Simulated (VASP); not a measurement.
All values below come from PBE GGA with D3 dispersion (zero damping), VASP's PBE PAW potentials (set 64) (plane waves; VASP).

The input files of a VASP run:

POSCAR:
```
LiCl
1
    0.0000000000     2.5899594425     2.5899594425
    2.5899594425     0.0000000000     2.5899594425
    2.5899594425     2.5899594425     0.0000000000
Li Cl
1 1
Direct
  0.0000000000   0.0000000000   0.0000000000
  0.5000000000   0.5000000000   0.5000000000
```

### KPOINTS
```
Automatic mesh
0
Gamma
9 9 9
0 0 0
```

**INCAR**
```
ENCUT=520   ! plane-wave cut-off (eV)
LASPH=.True.   ! aspherical one-centre terms
ISIF=2   ! forces and stress, cell fixed
SYSTEM=LiCl
IVDW=11   ! D3, zero damping
ALGO=Normal   ! blocked Davidson
LREAL=.False.
SIGMA=0.05   ! width (eV)
ISMEAR=0
NELM=100   ! most electronic steps
LCHARG=.False.
PREC=Accurate
EDIFF=1E-7   ! SCF stop (eV)
GGA=PE
LWAVE=.False.
```

POTCAR, in this order: Li_sv Cl (PBE.64 set). Program: vasp_std.

Output

**OUTCAR**
```
 ion  position               nearest neighbor table
   1  0.000  0.000  0.000-   2 2.59   2 2.59   2 2.59   2 2.59   2 2.59   2 2.59
   2  0.500  0.500  0.500-   1 2.59   1 2.59   1 2.59   1 2.59   1 2.59   1 2.59
  LATTYP: Found a face centered cubic cell.
 ALAT       =     5.1799188850
 Subroutine PRICEL returns:
 Original cell was already a primitive cell.
 Subroutine GETGRP returns: Found 48 space group operations
The static configuration has the point symmetry O_h .
The dynamic configuration has the point symmetry O_h .
 Subroutine INISYM returns: Found 48 space group operations
 Subroutine IBZKPT returns following result:
 Found     35 irreducible k-points:

 Following reciprocal coordinates:
            Coordinates               Weight
  0.000000  0.000000  0.000000      1.000000
  0.111111  0.000000  0.000000      8.000000
  0.222222  0.000000  0.000000      8.000000
  0.333333  0.000000  0.000000      8.000000
  0.444444  0.000000  0.000000      8.000000
  0.111111  0.111111  0.000000      6.000000
  0.222222  0.111111  0.000000     24.000000
  0.333333  0.111111  0.000000     24.000000
  0.444444  0.111111  0.000000     24.000000
 -0.444444  0.111111  0.000000     24.000000
 -0.333333  0.111111  0.000000     24.000000
 -0.222222  0.111111  0.000000     24.000000
 -0.111111  0.111111  0.000000     12.000000
  0.222222  0.222222  0.000000      6.000000
  0.333333  0.222222  0.000000     24.000000
  0.444444  0.222222  0.000000     24.000000
 -0.444444  0.222222  0.000000     24.000000
 -0.333333  0.222222  0.000000     24.000000
 -0.222222  0.222222  0.000000     12.000000
  0.333333  0.333333  0.000000      6.000000
  0.444444  0.333333  0.000000     24.000000
 -0.444444  0.333333  0.000000     24.000000
 -0.333333  0.333333  0.000000     12.000000
  0.444444  0.444444  0.000000      6.000000
 -0.444444  0.444444  0.000000     12.000000
  0.333333  0.222222  0.111111     24.000000
  0.444444  0.222222  0.111111     48.000000
 -0.444444  0.222222  0.111111     48.000000
  0.444444  0.333333  0.111111     24.000000
 -0.444444  0.333333  0.111111     48.000000
 -0.333333  0.333333  0.111111     48.000000
 -0.222222  0.333333  0.111111     24.000000
 -0.444444  0.444444  0.111111     24.000000
 -0.333333  0.444444  0.111111     24.000000
 -0.333333  0.444444  0.222222     24.000000
   k-points           NKPTS =     35   k-points in BZ     NKDIM =     35   number of bands    NBANDS=      9
   number of dos      NEDOS =    301   number of ions     NIONS =      2
   total plane-waves  NPLWV =  21952
   dimension x,y,z NGX =    28 NGY =   28 NGZ =   28
   dimension x,y,z NGXF=    56 NGYF=   56 NGZF=   56
   ions per type =               1   1
   PREC   = accura    normal or accurate (medium, high low for compatibility)
   ISTART =      0    job   : 0-new  1-cont  2-samecut
   ICHARG =      2    charge: 1-file 2-atom 10-const
   ISPIN  =      1    spin polarized calculation?
   LNONCOLLINEAR =      F non collinear calculations
   LSORBIT =      F    spin-orbit coupling
   INIWAV =      1    electr: 0-lowe 1-rand  2-diag
   ENCUT  =  520.0 eV  38.22 Ry    6.18 a.u.   6.81  6.81  6.81*2*pi/ulx,y,z
   NELM   =    100;   NELMIN=  2; NELMDL= -5     # of ELM steps
   EDIFF  = 0.1E-06   stopping-criterion for ELM
   LREAL  =      F    real-space projection
   NLSPLINE    = F    spline interpolate recip. space projectors
   LMAXMIX     =    2 max onsite mixed and CHGCAR
   VOSKOWN=      0    Vosko Wilk Nusair interpolation
   EDIFFG = 0.1E-05   stopping-criterion for IOM
   NSW    =      0    number of steps for IOM
   NBLOCK =      1;   KBLOCK =      1    inner block; outer block
   IBRION =     -1    ionic relax: 0-MD 1-quasi-New 2-CG
...
```

File OSZICAR:
```
       N       E                     dE             d eps       ncg     rms          rms(c)
DAV:   1     0.412170618434E+02    0.41217E+02   -0.41740E+03   630   0.101E+03
DAV:   2    -0.543663546070E+01   -0.46654E+02   -0.45474E+02   834   0.163E+02
DAV:   3    -0.741256470820E+01   -0.19759E+01   -0.19734E+01   813   0.392E+01
DAV:   4    -0.745256563835E+01   -0.40001E-01   -0.39961E-01   985   0.510E+00
DAV:   5    -0.745282057187E+01   -0.25493E-03   -0.25492E-03   783   0.422E-01    0.235E+00
DAV:   6    -0.737855605163E+01    0.74265E-01   -0.18606E-01   723   0.248E+00    0.169E+00
DAV:   7    -0.738050272117E+01   -0.19467E-02   -0.59071E-02   915   0.157E+00    0.918E-01
DAV:   8    -0.738510046407E+01   -0.45977E-02   -0.89968E-03   724   0.803E-01    0.136E-01
DAV:   9    -0.738509800538E+01    0.24587E-05   -0.31693E-04   869   0.158E-01    0.439E-02
DAV:  10    -0.738516783022E+01   -0.69825E-04   -0.12390E-04   706   0.101E-01    0.222E-02
DAV:  11    -0.738517453984E+01   -0.67096E-05   -0.52394E-06   964   0.225E-02    0.497E-03
DAV:  12    -0.738517606743E+01   -0.15276E-05   -0.47793E-07   712   0.643E-03    0.213E-03
DAV:  13    -0.738517554571E+01    0.52172E-06   -0.10838E-07   579   0.308E-03    0.416E-04
DAV:  14    -0.738517548213E+01    0.63574E-07   -0.91769E-09   356   0.102E-03
   1 F= -.77091408E+01 E0= -.77091408E+01  d E =-.192357E-16
```

File OUTCAR:
```
------------------------ aborting loop because EDIFF is reached ----------------------------------------
 Edisp (eV)   -0.32397
  FORCE on cell =-STRESS in cart. coord.  units (eV):
  Direction    XX          YY          ZZ          XY          YZ          ZX
  --------------------------------------------------------------------------------------
  Total      -0.39340    -0.39340    -0.39340    -0.00000     0.00000    -0.00000
  in kB     -18.13979   -18.13979   -18.13979    -0.00000     0.00000    -0.00000
  external pressure =      -18.14 kB  Pullay stress =        0.00 kB
  volume of cell :       34.75
      direct lattice vectors                 reciprocal lattice vectors
     0.000000000  2.589959443  2.589959443    -0.193053216  0.193053216  0.193053216
     2.589959443  0.000000000  2.589959443     0.193053216 -0.193053216  0.193053216
     2.589959443  2.589959443  0.000000000     0.193053216  0.193053216 -0.193053216
  FREE ENERGIE OF THE ION-ELECTRON SYSTEM (eV)
  ---------------------------------------------------
  free  energy   TOTEN  =        -7.7091408059 eV

  energy  without entropy=       -7.7091408059  energy(sigma->0) =       -7.70914081
```
(Selected blocks of OUTCAR.)

The compound is LiCl in the rock salt structure. This cell is one point of a volume scan, at 1.06 of the reference volume.
